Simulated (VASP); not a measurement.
```
Rb
1.0
    4.91243     0.00000     0.00000
    0.00000     8.02197     0.00000
    0.00000     0.00000    24.32240
Rb
4
Cartesian
  2.17895   6.01647   9.12822
  4.49486   2.00549  10.68490
  0.41757   6.01647  13.63750
  2.73349   2.00549  15.19418
```

These are PBE GGA, VASP's PBE PAW potentials (set 64) (plane waves; VASP) values and carry that method's errors. Numerical set-up: PREC = Normal, 400 eV cut-off, 6×4×1 Γ-centred mesh, first-order Methfessel-Paxton smearing of 0.10 eV, potentials Rb_sv.

Task: Estimate the energy per atom (σ→0), band gap (on the k-mesh) with the smallest direct gap where there is one.

Result: 
```json
{
  "band gap (on the k-mesh)": "none (metal, semimetal or under 0.01 eV)",
  "energy per atom (σ→0)": "-0.820 eV/atom"
}
```

The cell is a thin slab with vacuum, built from Rb (bcc): (211) face.
